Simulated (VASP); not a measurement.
Input of a VASP 6.6.1 run:

The input INCAR:

```
SYSTEM = SrAl2H2
PREC = Accurate
ENCUT = 520
EDIFF = 1E-6
ISMEAR = 0
SIGMA = 0.1
LREAL = .False.
LASPH = .True.
NELM = 100
ALGO = Fast
ISIF = 2
LWAVE = .False.
LCHARG = .False.
GGA = PE
NBANDS = 17
```

File KPOINTS:

```
Automatic mesh
0
Gamma
  3 3 1
  0 0 0
```

File POSCAR:

```
SrAl2H2
1.0
    4.5778490000      0.0000000000      0.0000000000
    0.3306250000      4.6690080000      0.0000000000
    0.0000000000      0.0000000000     14.0143930000
H Al Sr
2 2 1
Direct
    0.4675352307      0.1446330784      0.0530698690
    0.8958342546      0.9210406151      0.1635674124
    0.4046482691      0.4953658250      0.0523623820
    0.8826215004      0.5203025996      0.1422882889
    0.3646123052      0.9660458924      0.2293907414
```

Potentials or basis: VASP PAW PBE potentials, release 64 (H, Al, Sr_sv).

Run with:

```sh
$ cat potpaw_PBE.64/H/POTCAR potpaw_PBE.64/Al/POTCAR potpaw_PBE.64/Sr_sv/POTCAR > POTCAR
$ mpirun -np 1 vasp_std > vasp.out
```

(1) What does it give for the largest force?

(2) What does it give for the band gap on the k mesh?

Answers

(1) 1.143 eV/Å.

(2) 0.33 eV, indirect (least direct gap 0.35 eV).

Caveat: the k mesh is coarse (spacing up to 0.46 Å⁻¹), so the values aren't converged.

The PBE single point behind this (5 atoms in its input) took 40 s of wall time on one MPI rank of Intel Xeon 6975P-C (Granite Rapids). The host was shared with other jobs, which can slow a run.
